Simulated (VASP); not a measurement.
Method: PBEsol GGA, VASP's PBE PAW potentials (set 64) (plane waves; VASP 6.6.1).

The input files of a VASP run:

### KPOINTS
```
Automatic mesh
0
Gamma
5 5 5
0 0 0
```

### INCAR
```
! general
SYSTEM   =  InP
PREC     =  Accurate
ENCUT    =  300
LREAL    =  .FALSE.
LASPH    =  .TRUE.

! electronic loop
EDIFF    =  1E-6
NELM     =  100
ALGO     =  Normal
LMAXMIX  =  4

! smearing
ISMEAR   =  -1
SIGMA    =  0.01

! functional
GGA      =  PS

! ions
ISIF     =  2

! output
LWAVE    =  .FALSE.
LCHARG   =  .FALSE.
```

### POSCAR
```
InP
1
    0.0000000000     3.0107190000     3.0107190000
    3.0107190000     0.0000000000     3.0107190000
    3.0107190000     3.0107190000     0.0000000000
In P
1 1
Direct
  0.0000000000   0.0000000000   0.0000000000
  0.2500000000   0.2500000000   0.2500000000
```

POTCAR, in this order: In_d P (PBE.64 set). Program: vasp_std.

The run wrote:

### OSZICAR
```
       N       E                     dE             d eps       ncg     rms          rms(c)
DAV:   1     0.944761846213E+02    0.94476E+02   -0.62287E+03   260   0.101E+03
DAV:   2    -0.308407986122E+01   -0.97560E+02   -0.94946E+02   285   0.264E+02
DAV:   3    -0.930040003748E+01   -0.62163E+01   -0.61683E+01   345   0.736E+01
DAV:   4    -0.944134498990E+01   -0.14094E+00   -0.14088E+00   311   0.128E+01
DAV:   5    -0.944776649644E+01   -0.64215E-02   -0.64214E-02   344   0.222E+00    0.485E+00
DAV:   6    -0.909547613522E+01    0.35229E+00   -0.67725E-01   386   0.144E+01    0.291E+00
DAV:   7    -0.906723034559E+01    0.28246E-01   -0.15468E-01   355   0.341E+00    0.105E+00
DAV:   8    -0.906466425523E+01    0.25661E-02   -0.13051E-02   347   0.155E+00    0.276E-01
DAV:   9    -0.906492282693E+01   -0.25857E-03   -0.17144E-03   318   0.611E-01    0.154E-01
DAV:  10    -0.906495174561E+01   -0.28919E-04   -0.15017E-04   331   0.100E-01    0.981E-02
DAV:  11    -0.906498701934E+01   -0.35274E-04   -0.49736E-05   285   0.563E-02    0.136E-02
DAV:  12    -0.906498778898E+01   -0.76964E-06   -0.11266E-05   320   0.649E-02    0.120E-02
DAV:  13    -0.906498781277E+01   -0.23787E-07   -0.69931E-07   175   0.743E-03
   1 F= -.90649878E+01 E0= -.90649873E+01  d E =-.110834E-05
```

OUTCAR:
```
------------------------ aborting loop because EDIFF is reached ----------------------------------------
  FORCE on cell =-STRESS in cart. coord.  units (eV):
  Direction    XX          YY          ZZ          XY          YZ          ZX
  --------------------------------------------------------------------------------------
  Total       -1.4950642     -1.4950642     -1.4950642     -0.0000000      0.0000000     -0.0000000
  in kB      -43.8863795    -43.8863795    -43.8863795     -0.0000000      0.0000000     -0.0000000
  external PRESSURE =     -43.8863795 kB  Pullay stress =       0.0000000 kB
  volume of cell :       54.58
      direct lattice vectors                 reciprocal lattice vectors
     0.000000000  3.010719000  3.010719000    -0.166073287  0.166073287  0.166073287
     3.010719000  0.000000000  3.010719000     0.166073287 -0.166073287  0.166073287
     3.010719000  3.010719000  0.000000000     0.166073287  0.166073287 -0.166073287
  FREE ENERGIE OF THE ION-ELECTRON SYSTEM (eV)
  ---------------------------------------------------
  free  energy   TOTEN  =        -9.0649878128 eV

  energy  without entropy=       -9.0649867044  energy(sigma->0) =       -9.06498726
```
(Selected blocks of OUTCAR.)

At this cut-off the stress carries a Pulay error, which pulls relaxed volumes low.

The structure is zinc-blende InP from a computed database's entry, with its cell scaled on purpose. It is stretched beyond PBEsol's equilibrium, hence the negative pressure; how it stands against other phases isn't given here. The cell was not relaxed at this level. The run is one of a series of settings (GGA = PS against the base run), some of them coarse on purpose.
